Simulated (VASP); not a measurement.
# Li (P6/mmm) in VASP: further runs

Runs on Li. Level: LDA. Tasks: single point, relaxation of cell and atoms.

All numbers are computed with VASP 6.6.1; they aren't measurements. Logs are shortened: lines on timing, memory, paths and dates and some standing lists are left out, and cuts for length are marked.

### 1 The crystal as given

It takes space group P6/mmm (No. 191, hexagonal). The conventional cell has a = 4.892 Å, b = 4.892 Å, c = 2.855 Å, α = 90.00°, β = 90.00°, γ = 120.00°. Li (site symmetry 6/mmm) is surrounded by 14 Li at 2.86 to 3.16 Å. Around Li (site symmetry -6m2) lie 11 Li at 2.82 to 3.16 Å.

This isn't the form of Li at room conditions, which is bcc.

### 2 Single point, LDA

INCAR reads:

```
SYSTEM = Li
PREC     = Accurate       ! precision mode
ENCUT    = 520            ! plane-wave cutoff, eV
EDIFF    = 1E-6           ! SCF threshold, eV
ISMEAR   = -1             ! smearing method
SIGMA    = 0.1            ! smearing width, eV
LREAL    = .False.        ! projectors in reciprocal space
LASPH    = .True.         ! aspherical terms in the spheres
NELM     = 100            ! most SCF steps
ALGO     = Normal         ! electronic algorithm
ISIF     = 2              ! what is computed and relaxed
LWAVE    = .False.        ! write WAVECAR
LCHARG   = .False.        ! write CHGCAR
GGA      = CA             ! functional
NBANDS   = 12             ! bands
```

KPOINTS reads:

```
Automatic mesh
0
Gamma
  9 9 13
  0 0 0
```

POSCAR reads:

```
Li
1.0
    4.8919706415      0.0000000000      0.0000000000
   -2.4459853207      4.2365708501      0.0000000000
    0.0000000000      0.0000000000      2.8554082757
Li
3
Direct
    0.0000000000      0.0000000000      1.0000000000
    0.3333333333      0.6666666667      0.5000000000
    0.6666666667      0.3333333333      0.5000000000
```

Potentials or basis: VASP PAW LDA potentials, release 64 (Li_sv).

Run with:

```sh
> cat potpaw_LDA.64/Li_sv/POTCAR > POTCAR
> mpirun -np 1 vasp_std > vasp.out
```

OUTCAR:

```text
SYSTEM = Li
   PREC = Accurate
   ENCUT = 520
   EDIFF = 1E-6
   ISMEAR = -1
   LREAL = .False.
   LASPH = .True.
   NELM = 100
   ISIF = 2
   GGA = CA

 ion  position               nearest neighbor table
   1  0.000  0.000  0.000-
   2  0.333  0.667  0.500-
   3  0.667  0.333  0.500-

  LATTYP: Found a hexagonal cell.
 ALAT       =     4.8919706415
 C/A-ratio  =     0.5836928479

  Lattice vectors:

 A1 = (   4.8919706415,   0.0000000000,   0.0000000000)
 A2 = (  -2.4459853207,   4.2365708501,   0.0000000000)
 A3 = (   0.0000000000,   0.0000000000,   2.8554082757)

Analysis of symmetry for initial positions (statically):
=====================================================================
 Subroutine PRICEL returns:
 Original cell was already a primitive cell.

 Routine SETGRP: Setting up the symmetry group for a
 hexagonal supercell.

 Subroutine GETGRP returns: Found 24 space group operations
 (whereof 24 operations were pure point group operations)
 out of a pool of 24 trial point group operations.

The static configuration has the point symmetry D_6h.

Analysis of symmetry for dynamics (positions and initial velocities):
=====================================================================
 Subroutine PRICEL returns:
 Original cell was already a primitive cell.

 Routine SETGRP: Setting up the symmetry group for a
 hexagonal supercell.

 Subroutine GETGRP returns: Found 24 space group operations
 (whereof 24 operations were pure point group operations)
 out of a pool of 24 trial point group operations.

The dynamic configuration has the point symmetry D_6h.

 Subroutine INISYM returns: Found 24 space group operations
 (whereof 24 operations are pure point group operations),
 and found     1 'primitive' translations

----------------------------------------------------------------------------------------

                                     Primitive cell

  volume of cell :      59.1789

  direct lattice vectors                    reciprocal lattice vectors
     4.891970642  0.000000000  0.000000000     0.204416599  0.118019978  0.000000000
    -2.445985321  4.236570850  0.000000000     0.000000000  0.236039957  0.000000000
     0.000000000  0.000000000  2.855408276     0.000000000  0.000000000  0.350212615

  length of vectors
     4.891970642  4.891970641  2.855408276     0.236039957  0.236039957  0.350212615

  position of ions in fractional coordinates (direct lattice)
[... 85 lines left out ...]
   IBRION =     -1    ionic relax: 0-MD 1-quasi-New 2-CG
   NFREE  =      0    steps in history (QN), initial steepest desc. (CG)
   ISIF   =      2    stress and relaxation
   ISYM   =      2    0-nonsym 1-usesym 2-fastsym
   POTIM  = 0.5000    time-step for ionic-motion
   TEBEG  =    0.0;   TEEND  =   0.0 temperature during run
   PSTRESS=    0.0 pullay stress
   NELECT =       9.0000    total number of electrons
   NUPDOWN=      -1.0000    fix difference up-down
   EMIN   =  10.00;   EMAX   =-10.00  energy-range for DOS
   EFERMI =   0.00;   METHOD = LEGACY
   ISMEAR =    -1;   SIGMA  =   0.10  broadening in eV -4-tet -1-fermi 0-gaus
   EFERMI_NEDOS =   21; number of points for ismear=-14 and -15
   IALGO  =     38    algorithm
   IMIX   =      4    mixing-type and parameters
     AMIX     =   0.40;   BMIX     =  1.00
     AMIX_MAG =   1.60;   BMIX_MAG =  1.00
  volume/ion in A,a.u.               =      19.73       133.12
  Fermi-wavevector in a.u.,A,eV,Ry     =   0.873843  1.651324 10.389434  0.763602
  Thomas-Fermi vector in A             =   1.993291
   LORBIT       =      0    0 simple, 1 ext, 2 COOP (PROOUT), +10 PAW based schemes
   GGA     = CA    functional components
   LHFCALC =     F    Hartree Fock is set to
   AEXX    =    0.0000 exact exchange contribution
   IVDW    =     0    specifies the selected vdW correction
   LEPSILON=     F    determine dielectric tensor
   LRPA    =     F    only Hartree local field effects (RPA)
 non-spin polarized calculation
  energy-cutoff  :      520.00
  volume of cell :       59.18
 maximum number of plane-waves:      1608
   NGX = 19   NGY = 19   NGZ = 11

 number of electron       8.9999991 magnetization

 Free energy of the ion-electron system (eV)
  ---------------------------------------------------
  ext. energy  EPLUGINS =         0.00000000
  ---------------------------------------------------
  free energy    TOTEN  =        -6.12095518 eV

  energy without entropy =       -6.07308678  energy(sigma->0) =       -6.09702098

 E-fermi :   0.6849     XC(G=0):  -7.2128

 val. band max:        0.6831773308   @ k =   0.4444   0.1111   0.3846
 cond. band min:       0.6870471985   @ k =   0.2222   0.1111   0.1538
 fundamental gap:      0.0038698676
 Fermi energy:         0.6848625117

 k-point     1 :       0.0000    0.0000    0.0000
  band No.  band energies     occupation
      1     -44.9675      2.00000
      2     -44.9423      2.00000
      3     -44.8468      2.00000
      4      -2.8474      2.00000
      5       2.7720      0.00000
      6       2.7720      0.00000
      7       2.8350      0.00000
      8       2.8350      0.00000
      9       6.6824      0.00000
     10       6.8497      0.00000
     11      10.9746      0.00000
     12      14.9936      0.00000
[... 331 lines left out ...]
 k-point    24 :       0.3333    0.3333    0.0769
  band No.  band energies     occupation
      1     -44.9537      2.00000
      2     -44.9537      2.00000
      3     -44.8467      2.00000
      4      -0.7991      2.00000
      5      -0.7534      2.00000
      6      -0.7534      2.00000
      7       6.7322      0.00000
      8       6.7744      0.00000
      9       6.7744      0.00000
     10      11.4793      0.00000
     11      11.4793      0.00000
     12      12.0130      0.00000

 [... further k-points ...]
[... 5 lines left out ...]
  --------------------------------------------------------------------------------------
  -------------------------------------------------------------------------------------
  Total       -0.2696086     -0.2696086     -0.1476483     -0.0000000      0.0000000      0.0000000
  in kB       -7.2992416     -7.2992416     -3.9973525     -0.0000000      0.0000000      0.0000000
  external PRESSURE =      -6.1986119 kB  Pullay stress =       0.0000000 kB

 VOLUME and BASIS-vectors are now :
 -----------------------------------------------------------------------------
  energy-cutoff  :      520.00
  volume of cell :       59.18
      direct lattice vectors                 reciprocal lattice vectors
     4.891970642  0.000000000  0.000000000     0.204416599  0.118019978  0.000000000
    -2.445985321  4.236570850  0.000000000     0.000000000  0.236039957  0.000000000
     0.000000000  0.000000000  2.855408276     0.000000000  0.000000000  0.350212615

 POSITION                                       TOTAL-FORCE (eV/Angst)
 -----------------------------------------------------------------------------------
      0.00000      0.00000      0.00000         0.000000      0.000000      0.000000
     -0.00000      2.82438      1.42770        -0.000000     -0.000000      0.000000
      2.44599      1.41219      1.42770         0.000000      0.000000      0.000000
 -----------------------------------------------------------------------------------
    total drift:                                0.000000      0.000000     -0.000000

  FREE ENERGIE OF THE ION-ELECTRON SYSTEM (eV)
  ---------------------------------------------------
  free  energy   TOTEN  =        -6.1209551794 eV

  energy  without entropy=       -6.0730867774  energy(sigma->0) =       -6.09702098
```

OSZICAR:

```text
N       E                     dE             d eps       ncg     rms          rms(c)
DAV:   1     0.264660043072E+02    0.26466E+02   -0.35424E+03  2016   0.663E+02
DAV:   2     0.243117160280E+00   -0.26223E+02   -0.25442E+02  2352   0.150E+02
DAV:   3    -0.602848923365E+01   -0.62716E+01   -0.62066E+01  3920   0.401E+01
DAV:   4    -0.612359408543E+01   -0.95105E-01   -0.95033E-01  2536   0.821E+00
DAV:   5    -0.612554640467E+01   -0.19523E-02   -0.19522E-02  3168   0.964E-01    0.375E-01
DAV:   6    -0.612244311784E+01    0.31033E-02   -0.11853E-03  3684   0.180E-01    0.215E-01
DAV:   7    -0.612093885872E+01    0.15043E-02   -0.31799E-03  3976   0.265E-01    0.568E-02
DAV:   8    -0.612095771657E+01   -0.18858E-04   -0.14910E-04  2552   0.118E-01    0.149E-02
DAV:   9    -0.612095513099E+01    0.25856E-05   -0.10386E-05  2888   0.325E-02    0.230E-03
DAV:  10    -0.612095517941E+01   -0.48420E-07   -0.64956E-07  2088   0.713E-03
   1 F= -.61209552E+01 E0= -.60970210E+01  d E =-.478684E-01
```

stdout:

```text
POSCAR found type information on POSCAR Li
 POSCAR found :  1 types and       3 ions
 scaLAPACK will be used
 LDA part: xc-table for (Slater(with rela. corr.)+CA(PZ))
 , standard interpolation
 POSCAR, INCAR and KPOINTS ok, starting setup
 FFT: planning ... GRIDC
 FFT: planning ... GRID_SOFT
 FFT: planning ... GRID
 WAVECAR not read
 entering main loop
```

Run time: 26 s. Hardware: 1 thread of Intel Xeon 6975P-C, shared host; peak memory 0.17 GiB.

Results:

```
Free energy            : -6.1210 eV
Band gap on the k mesh : none (metal or under the smearing width)
```

Caveat: the cutoff is under 1.25 times the usual one of these potentials, so pressure, stress and relaxed cells hold a basis-set (Pulay) error.

### 3 Single point, LDA

This run uses another cell than the first one, of 20.48 Å³/atom, 1.038 times its volume.

INCAR reads:

```
PREC = Accurate
ENCUT = 520
EDIFF = 1E-6
ISMEAR = -1
SIGMA = 0.1
LREAL = F
LASPH = T
NELM = 60
ALGO = Normal
ISIF = 2
LWAVE = F
LCHARG = F
GGA = CA
NBANDS = 12
```

KPOINTS reads:

```
regular mesh
0
Gamma
  9 9 13
```

POSCAR reads:

```
Li
1.0
    4.9539008950      0.0000000000      0.0000000000
   -2.4769504475      4.2902040229      0.0000000000
    0.0000000000      0.0000000000      2.8915565217
Li
3
Direct
    0.0000000000      0.0000000000      1.0000000000
    0.3333333333      0.6666666667      0.5000000000
    0.6666666667      0.3333333333      0.5000000000
```

Potentials or basis: VASP PAW LDA potentials, release 64 (Li_sv).

Run with:

```sh
> cat potpaw_LDA.64/Li_sv/POTCAR > POTCAR
> mpirun -np 1 vasp_std > vasp.out
```

Wall time 39 s (1 thread of Intel Xeon 6975P-C, shared host); peak memory 0.17 GiB.

Results (log left out):

| Property | Result |
| --- | --- |
| Free energy | -6.1106 eV |
| Band gap on the k mesh | none (metal or under the smearing width) |

Levels at points of the mesh, in eV from the Fermi level:
| k point | band 1 | band 2 | band 3 | band 4 | band 5 | band 6 | band 7 | band 8 |
| --- | --- | --- | --- | --- | --- | --- | --- | --- |
| (0.00, 0.00, 0.00) | -45.71 | -45.69 | -45.60 | -3.49 | 2.05 | 2.05 | 2.11 | 2.11 |

Caveat: the cutoff is under 1.25 times the usual one of these potentials, so pressure, stress and relaxed cells hold a basis-set (Pulay) error.

### 4 Single point, LDA

This run uses another cell than the first one, of 21.24 Å³/atom, 1.077 times its volume.

INCAR reads:

```
PREC = Accurate
ENCUT = 520
EDIFF = 1E-7
ISMEAR = -1
SIGMA = 0.1
LREAL = F
LASPH = T
NELM = 100
ALGO = Normal
ISIF = 2
LWAVE = F
LCHARG = F
GGA = CA
NBANDS = 12
```

KPOINTS is that of step 3.

POSCAR reads:

```
Li
1.0
    5.0143202751      0.0000000000      0.0000000000
   -2.5071601375      4.3425287410      0.0000000000
    0.0000000000      0.0000000000      2.9268228818
Li
3
Direct
    0.0000000000      0.0000000000      1.0000000000
    0.3333333333      0.6666666667      0.5000000000
    0.6666666667      0.3333333333      0.5000000000
```

Run with:

```sh
> cat potpaw_LDA.64/Li_sv/POTCAR > POTCAR
> mpirun -np 1 vasp_std > vasp.out
```

Wall time 45 s (1 thread of Intel Xeon 6975P-C, shared host); peak memory 0.17 GiB.

It converged, with:

- Free energy: -6.0942 eV
- Band gap on the k mesh: none (metal or under the smearing width)

Levels at points of the mesh, in eV from the Fermi level:
```
           k point  band 1  band 2  band 3  band 4  band 5  band 6  band 7  band 8
(0.00, 0.00, 0.00)  -45.78  -45.76  -45.66   -3.44    2.01    2.01    2.08    2.08
```

Caveat: the cutoff is under 1.25 times the usual one of these potentials, so pressure, stress and relaxed cells hold a basis-set (Pulay) error.

### 5 Single point, LDA

This run uses another cell than the first one, of 18.97 Å³/atom, 0.962 times its volume.

INCAR reads:

```
PREC = Accurate ; ENCUT = 520
EDIFF = 1E-7 ; ISMEAR = -1
SIGMA = 0.1 ; LREAL = F
LASPH = T ; NELM = 80
ALGO = Normal ; ISIF = 2
LWAVE = F ; LCHARG = F
GGA = CA ; NBANDS = 12
```

KPOINTS reads:

```
regular mesh
0
Gamma
  10 10 15
```

POSCAR reads:

```
Li
1.0
    4.8284313634      0.0000000000      0.0000000000
   -2.4142156817      4.1815442211      0.0000000000
    0.0000000000      0.0000000000      2.8183208535
Li
3
Direct
    0.0000000000      0.0000000000      1.0000000000
    0.3333333333      0.6666666667      0.5000000000
    0.6666666667      0.3333333333      0.5000000000
```

Run with:

```sh
> cat potpaw_LDA.64/Li_sv/POTCAR > POTCAR
> mpirun -np 1 vasp_std > vasp.out
```

Run time: 39 s. Hardware: 1 thread of Intel Xeon 6975P-C, shared host; peak memory 0.18 GiB.

The run converged. Its results:

```
Free energy            : -6.1251 eV
Band gap on the k mesh : none (metal or under the smearing width)
```

Levels at points of the mesh, in eV from the Fermi level:
```
           k point  band 1  band 2  band 3  band 4  band 5  band 6  band 7  band 8
(0.00, 0.00, 0.00)  -45.59  -45.56  -45.47   -3.58    2.13    2.13    2.19    2.19
(0.50, 0.00, 0.00)  -45.58  -45.57  -45.47   -2.06   -2.03    0.05    3.33    8.33
```

Caveat: the cutoff is under 1.25 times the usual one of these potentials, so pressure, stress and relaxed cells hold a basis-set (Pulay) error.

### 6 Relaxation of cell and atoms, LDA

This run uses another cell than the first one, of 21.61 Å³/atom, 1.095 times its volume.

INCAR reads:

```
  PREC = Accurate
  ENCUT = 600
  EDIFF = 1E-7
  ISMEAR = -1
  SIGMA = 0.1
  LREAL = False
  LASPH = True
  NELM = 80
  ALGO = Normal
  ISIF = 3
  LWAVE = False
  LCHARG = False
  GGA = CA
  IBRION = 2
  NSW = 80
  EDIFFG = -0.01
```

KPOINTS reads:

```
regular mesh
0
Gamma
  7 7 10
```

POSCAR reads:

```
Li
1.0
    4.9612054717      0.0000000000      0.0000000000
   -2.4806027358      4.2965299719      0.0000000000
    0.0000000000      0.0000000000      3.0412189541
Li
3
Direct
    0.0000000000      0.0000000000      0.0000000000
    0.3333333333      0.6666666667      0.5000000000
    0.6666666667      0.3333333333      0.5000000000
```

Potentials or basis: VASP PAW LDA potentials, release 64 (Li_sv).

Run with:

```sh
> cat potpaw_LDA.64/Li_sv/POTCAR > POTCAR
> mpirun -np 1 vasp_std > vasp.out
```

Wall time 1.8 min (1 thread of Intel Xeon 6975P-C, shared host); peak memory 0.16 GiB.

It converged, with:

* Free energy: -6.1316 eV
* Relaxed volume: 18.70 Å³/atom
* Relaxed cell: a = 4.805 Å, b = 4.805 Å, c = 2.806 Å, α = 90.00°, β = 90.00°, γ = 120.00°
* Space group after relaxing (to 0.05 Å): P6/mmm (No. 191)
* Energy gained by relaxing: 19.1 meV/atom
* Ionic steps: 8
* Pressure after relaxing: 0.0 GPa
* Band gap on the k mesh: none (metal or under the smearing width)

Step by step:
```
step  energy change (eV)  largest force (eV/Å)  pressure (GPa)  volume (Å³)
   1              0.0000                0.0000           -1.62        64.83
   2             -0.0208                0.0000           -1.34        62.79
   3             -0.0519                0.0000           -0.48        58.16
   4             -0.0125                0.0000            2.36        49.56
   5             -0.0562                0.0000            0.01        56.18
   6             -0.0563                0.0000            0.08        55.90
   7             -0.0569                0.0000            0.05        55.97
   8             -0.0573                0.0000            0.01        56.10
```

Final structure:
```
CELL_PARAMETERS angstrom
4.80513 0.00000 0.00000
-2.40256 4.16136 0.00000
0.00000 0.00000 2.80563
ATOMIC_POSITIONS crystal
Li 0.00000 0.00000 0.00000
Li 0.33333 0.66667 0.50000
Li 0.66667 0.33333 0.50000
```

Levels at points of the mesh, in eV from the Fermi level:
```csv
k point,band 2,band 3,band 4,band 5,band 6,band 7
"(0.00, 0.00, 0.00)",-45.55,-45.46,-3.63,2.12,2.12,2.18
"(0.00, 0.00, 0.50)",-45.54,-45.45,-0.57,0.17,5.56,5.65
```

Caveat: the cutoff is under 1.25 times the usual one of these potentials, so pressure, stress and relaxed cells hold a basis-set (Pulay) error.

### 7 Summary

```tsv
task	cell	k mesh	cutoff (eV)	gap on the mesh (eV)
single point	P6/mmm, 19.73 Å³/atom	9 × 9 × 13	520	none
single point	P6/mmm, 20.48 Å³/atom	9 × 9 × 13	520	none
single point	P6/mmm, 21.24 Å³/atom	9 × 9 × 13	520	none
single point	P6/mmm, 18.97 Å³/atom	10 × 10 × 15	520	none
relaxation of cell and atoms	relaxed	7 × 7 × 10	600	none
```

Alike in all rows: level LDA; potentials or basis VASP PAW LDA potentials, release 64 (Li_sv); no spin polarisation; smearing fermi-dirac 0.1 eV.

Every run on the cell as given and a fine mesh finds a metal.

Caveats: the cutoff is under 1.25 times the usual one of these potentials, so pressure, stress and relaxed cells hold a basis-set (Pulay) error.

Absolute energies hang on the potentials; compare differences alone.
